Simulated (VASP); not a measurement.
# CsCu2Cl3 (Cmmm) in VASP: notebook

CsCu2Cl3 is run at these levels: PBEsol; tasks: single point, relaxation of cell and atoms.

All numbers are computed with VASP 6.6.1; they aren't measurements. Logs are shortened: lines on timing, memory, paths and dates and some standing lists are left out, and cuts for length are marked.

## (1) The cell of the first run

The structure is orthorhombic, space group Cmmm (No. 65). The conventional cell has a = 5.183 Å, b = 17.535 Å, c = 3.665 Å, α = 90.00°, β = 90.00°, γ = 90.00°. Cs (site symmetry mmm) has 8 Cl at 3.17 to 4.30 Å and 2 Cs at 3.67 Å within 4.4 Å. Cu (site symmetry 2/m) has 4 Cl at 2.44 Å and 2 Cu at 2.59 Å within 3.2 Å. Within 3.3 Å of Cl (site symmetry m2m) lie 4 Cu at 2.44 Å and 2 Cl at 3.21 Å. Within 4.2 Å of Cl (site symmetry mmm) lie 4 Cs at 3.17 Å and 6 Cl at 3.67 to 3.89 Å.

## (2) Single point, PBEsol

INCAR

```
PREC = Accurate
ENCUT = 520
EDIFF = 1E-7
ISMEAR = -1
SIGMA = 0.03
LREAL = False
LASPH = True
NELM = 100
ALGO = Normal
ISIF = 2
LWAVE = False
LCHARG = False
GGA = PS
NBANDS = 35
```

KPOINTS

```
regular mesh
0
Gamma
  4 4 4
```

POSCAR

```
CsCu2Cl3
1.0
    2.5913460085     -8.7673408320      0.0000000000
    2.5913460085      8.7673408320      0.0000000000
    0.0000000000      0.0000000000      3.6654406967
Cs Cu Cl
1 2 3
Direct
    0.5000000000      0.5000000000      0.0000000000
    0.0000000000      0.5000000000      0.5000000000
    0.5000000000      0.0000000000      0.5000000000
    0.1958083682      0.8041916318      0.0000000000
    0.8041916318      0.1958083682      0.0000000000
    0.0000000000      0.0000000000      0.5000000000
```

Potentials or basis: VASP PAW PBE potentials, release 64 (Cs_sv, Cu, Cl).

Run with:

```console
$ cat potpaw_PBE.64/Cs_sv/POTCAR potpaw_PBE.64/Cu/POTCAR potpaw_PBE.64/Cl/POTCAR > POTCAR
$ mpirun -np 1 vasp_std > vasp.out
```

OUTCAR:

```text
PREC = Accurate
   ENCUT = 520
   EDIFF = 1E-7
   ISMEAR = -1
   LREAL = False
   LASPH = True
   NELM = 100
   ISIF = 2
   GGA = PS

 ion  position               nearest neighbor table
   1  0.500  0.500  0.000-
   2  0.000  0.500  0.500-   4 2.44   5 2.44   4 2.44   5 2.44   3 2.59   3 2.59
   3  0.500  0.000  0.500-   4 2.44   5 2.44   4 2.44   5 2.44   2 2.59   2 2.59
   4  0.196  0.804  0.000-   2 2.44   3 2.44   2 2.44   3 2.44
   5  0.804  0.196  0.000-   2 2.44   3 2.44   2 2.44   3 2.44
   6  0.000  0.000  0.500-

  LATTYP: Found a base centered orthorhombic cell.
 ALAT       =     5.1826920170
 B/A-ratio  =     3.3833153902
 C/A-ratio  =     0.7072464821

  Lattice vectors:

 A1 = (   2.5913460085,  -8.7673408320,   0.0000000000)
 A2 = (   2.5913460085,   8.7673408320,   0.0000000000)
 A3 = (   0.0000000000,   0.0000000000,   3.6654406967)

Analysis of symmetry for initial positions (statically):
=====================================================================
 Subroutine PRICEL returns:
 Original cell was already a primitive cell.

 Routine SETGRP: Setting up the symmetry group for a
 base centered orthorhombic supercell.

 Subroutine GETGRP returns: Found  8 space group operations
 (whereof  8 operations were pure point group operations)
 out of a pool of  8 trial point group operations.

The static configuration has the point symmetry D_2h.

Analysis of symmetry for dynamics (positions and initial velocities):
=====================================================================
 Subroutine PRICEL returns:
 Original cell was already a primitive cell.

 Routine SETGRP: Setting up the symmetry group for a
 base centered orthorhombic supercell.

 Subroutine GETGRP returns: Found  8 space group operations
 (whereof  8 operations were pure point group operations)
 out of a pool of  8 trial point group operations.

The dynamic configuration has the point symmetry D_2h.

 Subroutine INISYM returns: Found  8 space group operations
 (whereof  8 operations are pure point group operations),
 and found     1 'primitive' translations

----------------------------------------------------------------------------------------

                                     Primitive cell

  volume of cell :     166.5519

  direct lattice vectors                    reciprocal lattice vectors
     2.591346008 -8.767340832  0.000000000     0.192949918 -0.057029835  0.000000000
     2.591346008  8.767340832  0.000000000     0.192949918  0.057029835  0.000000000
     0.000000000  0.000000000  3.665440697     0.000000000  0.000000000  0.272818491

  length of vectors
     9.142283052  9.142283052  3.665440697     0.201201573  0.201201573  0.272818491

  position of ions in fractional coordinates (direct lattice)
     0.500000000  0.500000000  0.000000000
     0.000000000  0.500000000  0.500000000
     0.500000000  0.000000000  0.500000000
     0.195808368  0.804191632  0.000000000
     0.804191632  0.195808368  0.000000000
     0.000000000  0.000000000  0.500000000

  ion indices of the primitive-cell ions
   primitive index   ion index
                 1           1
                 2           2
                 3           3
                 4           4
                 5           5
                 6           6

----------------------------------------------------------------------------------------

 KPOINTS: regular mesh

Automatic generation of k-mesh.
 Grid dimensions read from file:
 generate k-points for:    4    4    4

 Generating k-lattice:

  Cartesian coordinates                     Fractional coordinates (reciprocal lattice)
     0.048237480 -0.014257459  0.000000000     0.250000000  0.000000000  0.000000000
     0.048237480  0.014257459  0.000000000     0.000000000  0.250000000  0.000000000
     0.000000000  0.000000000  0.068204623     0.000000000  0.000000000  0.250000000

  Length of vectors
     0.050300393  0.050300393  0.068204623

  Shift w.r.t. Gamma in fractional coordinates (k-lattice)
     0.000000000  0.000000000  0.000000000

 Subroutine IBZKPT returns following result:
 ===========================================

 Found     21 irreducible k-points:

 Following reciprocal coordinates:
            Coordinates               Weight
  0.000000  0.000000  0.000000      1.000000
  0.250000  0.000000  0.000000      4.000000
  0.500000  0.000000  0.000000      2.000000
  0.250000  0.250000  0.000000      2.000000
  0.500000  0.250000  0.000000      4.000000
 -0.250000  0.250000  0.000000      2.000000
[... 13 lines left out ...]
 -0.250000  0.250000  0.500000      2.000000
  0.500000  0.500000  0.500000      1.000000
   k-points           NKPTS =     21   k-points in BZ     NKDIM =     21   number of bands    NBANDS=     35
   number of dos      NEDOS =    301   number of ions     NIONS =      6
   total plane-waves  NPLWV = 137200
   dimension x,y,z NGX =    70 NGY =   70 NGZ =   28
   dimension x,y,z NGXF=   140 NGYF=  140 NGZF=   56
   ions per type =               1   2   3
   NGX,Y,Z   is equivalent  to a cutoff of  12.73, 12.73, 12.70 a.u.
   NGXF,Y,Z  is equivalent  to a cutoff of  25.46, 25.46, 25.40 a.u.
 SYSTEM =  unknown system
   PREC   = accura    normal or accurate (medium, high low for compatibility)
   ISTART =      0    job   : 0-new  1-cont  2-samecut
   ICHARG =      2    charge: 1-file 2-atom 10-const
   ISPIN  =      1    spin polarized calculation?
   LNONCOLLINEAR =      F non collinear calculations
   LSORBIT =      F    spin-orbit coupling
   LASPH  =      T    aspherical Exc in radial PAW
   ENCUT  =  520.0 eV  38.22 Ry    6.18 a.u.  17.00 17.00  6.82*2*pi/ulx,y,z
   NELM   =    100;   NELMIN=  2; NELMDL= -5     # of ELM steps
   EDIFF  = 0.1E-06   stopping-criterion for ELM
   LREAL  =      F    real-space projection
   EDIFFG = 0.1E-05   stopping-criterion for IOM
   NSW    =      0    number of steps for IOM
   IBRION =     -1    ionic relax: 0-MD 1-quasi-New 2-CG
   NFREE  =      0    steps in history (QN), initial steepest desc. (CG)
   ISIF   =      2    stress and relaxation
   ISYM   =      2    0-nonsym 1-usesym 2-fastsym
   POTIM  = 0.5000    time-step for ionic-motion
   TEBEG  =    0.0;   TEEND  =   0.0 temperature during run
   PSTRESS=    0.0 pullay stress
   NELECT =      52.0000    total number of electrons
   NUPDOWN=      -1.0000    fix difference up-down
   EMIN   =  10.00;   EMAX   =-10.00  energy-range for DOS
   EFERMI =   0.00;   METHOD = LEGACY
   ISMEAR =    -1;   SIGMA  =   0.03  broadening in eV -4-tet -1-fermi 0-gaus
   EFERMI_NEDOS =   21; number of points for ismear=-14 and -15
   IALGO  =     38    algorithm
   IMIX   =      4    mixing-type and parameters
     AMIX     =   0.40;   BMIX     =  1.00
     AMIX_MAG =   1.60;   BMIX_MAG =  1.00
  volume/ion in A,a.u.               =      27.76       187.32
  Fermi-wavevector in a.u.,A,eV,Ry     =   1.110605  2.098738 16.782004  1.233442
  Thomas-Fermi vector in A             =   2.247158
   LORBIT       =      0    0 simple, 1 ext, 2 COOP (PROOUT), +10 PAW based schemes
   GGA     = PS    functional components
   LHFCALC =     F    Hartree Fock is set to
   AEXX    =    0.0000 exact exchange contribution
   IVDW    =     0    specifies the selected vdW correction
   LEPSILON=     F    determine dielectric tensor
   LRPA    =     F    only Hartree local field effects (RPA)
 non-spin polarized calculation
  energy-cutoff  :      520.00
  volume of cell :      166.55
 maximum number of plane-waves:      4528
 NGX is ok and might be reduce to    70
   NGX = 33   NGY = 33   NGZ = 13

 number of electron      52.0000008 magnetization

 Free energy of the ion-electron system (eV)
  ---------------------------------------------------
  ext. energy  EPLUGINS =         0.00000000
  ---------------------------------------------------
  free energy    TOTEN  =       -19.41567502 eV

  energy without entropy =      -19.41567361  energy(sigma->0) =      -19.41567432

 E-fermi :   2.0788     XC(G=0):  -8.3934

 val. band max:        1.7533343055   @ k =   0.5000   0.5000   0.0000
 cond. band min:       2.3679741936   @ k =   0.0000   0.0000   0.0000
 fundamental gap:      0.6146398881
 Fermi energy:         2.0788151290

 k-point     1 :       0.0000    0.0000    0.0000
  band No.  band energies     occupation
      1     -18.9246      2.00000
      2     -14.9581      2.00000
      3     -14.1872      2.00000
      4     -11.4040      2.00000
      5      -5.9394      2.00000
      6      -5.9117      2.00000
[... 27 lines left out ...]
     34       8.5307      0.00000
     35       9.5716      0.00000

 k-point     2 :       0.2500    0.0000    0.0000
  band No.  band energies     occupation
      1     -18.9135      2.00000
      2     -14.8522      2.00000
      3     -14.3072      2.00000
      4     -11.5283      2.00000
      5      -5.9283      2.00000
      6      -5.5404      2.00000
[... 27 lines left out ...]
     34       9.1528      0.00000
     35       9.3305      0.00000

 k-point     3 :       0.5000    0.0000    0.0000
  band No.  band energies     occupation
      1     -18.9023      2.00000
      2     -14.5872      2.00000
      3     -14.5863      2.00000
      4     -11.6445      2.00000
      5      -5.9056      2.00000
      6      -5.1264      2.00000
[... 27 lines left out ...]
     34       8.9991      0.00000
     35       9.4416      0.00000
[... 609 lines left out ...]
 k-point    20 :      -0.2500    0.2500    0.5000
  band No.  band energies     occupation
      1     -18.6662      2.00000
      2     -14.5688      2.00000
      3     -14.0564      2.00000
      4     -11.4044      2.00000
      5      -6.4268      2.00000
      6      -5.7445      2.00000
[... 27 lines left out ...]
     34       8.8450      0.00000
     35       8.8804      0.00000

 k-point    21 :       0.5000    0.5000    0.5000
  band No.  band energies     occupation
      1     -18.6662      2.00000
      2     -14.5690      2.00000
      3     -14.0563      2.00000
      4     -11.4043      2.00000
      5      -6.4264      2.00000
      6      -5.7480      2.00000
[... 27 lines left out ...]
     34       9.0089      0.00000
     35       9.7687      0.00000

------------------------ aborting loop because EDIFF is reached ----------------------------------------

  FORCE on cell =-STRESS in cart. coord.  units (eV):
  Direction    XX          YY          ZZ          XY          YZ          ZX
  --------------------------------------------------------------------------------------
  -------------------------------------------------------------------------------------
  Total        0.1533210     -0.0229351      0.1384709      0.0000000      0.0000000      0.0000000
  in kB        1.4749005     -0.2206289      1.3320472      0.0000000      0.0000000      0.0000000
  external PRESSURE =       0.8621063 kB  Pullay stress =       0.0000000 kB

 VOLUME and BASIS-vectors are now :
 -----------------------------------------------------------------------------
  energy-cutoff  :      520.00
  volume of cell :      166.55
      direct lattice vectors                 reciprocal lattice vectors
     2.591346008 -8.767340832  0.000000000     0.192949918 -0.057029835  0.000000000
     2.591346008  8.767340832  0.000000000     0.192949918  0.057029835  0.000000000
     0.000000000  0.000000000  3.665440697     0.000000000  0.000000000  0.272818491

 POSITION                                       TOTAL-FORCE (eV/Angst)
 -----------------------------------------------------------------------------------
      2.59135      0.00000      0.00000         0.000000     -0.000000      0.000000
      1.29567      4.38367      1.83272        -0.000000      0.000000      0.000000
      1.29567     -4.38367      1.83272        -0.000000     -0.000000      0.000000
      2.59135      5.33390      0.00000        -0.000000      0.016267      0.000000
      2.59135     -5.33390      0.00000        -0.000000     -0.016267      0.000000
      0.00000      0.00000      1.83272        -0.000000      0.000000      0.000000
 -----------------------------------------------------------------------------------
    total drift:                                0.000000      0.000000      0.000000

  FREE ENERGIE OF THE ION-ELECTRON SYSTEM (eV)
  ---------------------------------------------------
  free  energy   TOTEN  =       -19.4156750242 eV

  energy  without entropy=      -19.4156736078  energy(sigma->0) =      -19.41567432
```

Run time: 2.7 min. Hardware: 1 thread of Intel Xeon Platinum 8488C (Sapphire Rapids), shared host; peak memory 0.42 GiB.

Results:

| Property | Result |
| --- | --- |
| Free energy | -19.4157 eV |
| Pressure | 0.1 GPa |
| Largest force | 0.016 eV/Å |
| Band gap on the k mesh | 0.61 eV (least direct gap 0.62 eV) |

Forces in eV/Å, atoms in the order of the input:
```
Cs   0.000  0.000  0.000
Cu   0.000  0.000  0.000
Cu   0.000  0.000  0.000
Cl   0.000  0.016  0.000
Cl   0.000 -0.016  0.000
Cl   0.000  0.000  0.000
```

Caveat: the k points lie up to 0.43 Å⁻¹ apart; the PAW data sets were made with another functional, which shifts forces and pressure a little; spin-orbit coupling is left out, which moves the levels of the heavy elements. A k mesh can miss the band edges.

(Part 1 of 2 ends here.)
